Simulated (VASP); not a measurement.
These are r2SCAN meta-GGA, VASP's PBE PAW potentials (set 64) (plane waves; VASP) values and carry that method's errors.

Input for VASP

**INCAR**
```
ALGO=Normal
EDIFF=1E-7
ENCUT=480
ISIF=2
ISMEAR=0
LASPH=.TRUE.
LCHARG=.FALSE.
LMAXMIX=4
LMIXTAU=.TRUE.
LREAL=.FALSE.
LWAVE=.FALSE.
METAGGA=R2SCAN
NELM=100
PREC=Accurate
SIGMA=0.05
SYSTEM=GaP
```

**KPOINTS**
```
Automatic mesh
0
Gamma
8 8 8
0 0 0
```

POSCAR:
```
GaP
1
    0.0000000000     2.7225523938     2.7225523938
    2.7225523938    -0.0000000000     2.7225523938
    2.7225523938     2.7225523938     0.0000000000
Ga P
1 1
Direct
  0.0000000000   0.0000000000   0.0000000000
  0.2316348805   0.2316348805   0.2683651195
```

POTCAR, in this order: Ga_d P (PBE.64 set). Program: vasp_std.

Task: Estimate the energy per atom (σ→0), largest force, band gap (on the k-mesh).

Result: 
```json
{
  "energy per atom (σ→0)": "-10.706 eV/atom",
  "band gap (on the k-mesh)": "1.43 eV",
  "largest_force": "1.025 eV/Å"
}
```

OSZICAR:
```
...
DAV:  16    -0.214110659623E+02   -0.86328E-05   -0.60070E-06  2475   0.348E-02    0.450E-03
DAV:  17    -0.214110666631E+02   -0.70078E-06   -0.11360E-06  2890   0.109E-02    0.260E-03
DAV:  18    -0.214110659913E+02    0.67184E-06   -0.29205E-07  2620   0.640E-03    0.157E-03
DAV:  19    -0.214110657933E+02    0.19803E-06   -0.17674E-07  2289   0.526E-03    0.122E-03
DAV:  20    -0.214110655873E+02    0.20591E-06   -0.67994E-08  1590   0.400E-03    0.334E-04
DAV:  21    -0.214110657874E+02   -0.20005E-06   -0.83054E-09  1265   0.116E-03    0.201E-04
DAV:  22    -0.214110656876E+02    0.99758E-07   -0.36138E-09  1260   0.797E-04
   1 F= -.21411066E+02 E0= -.21411066E+02  d E =-.295125E-13
```

The compound is GaP in the zinc blende structure. This cell was strained or had an atom moved on purpose.
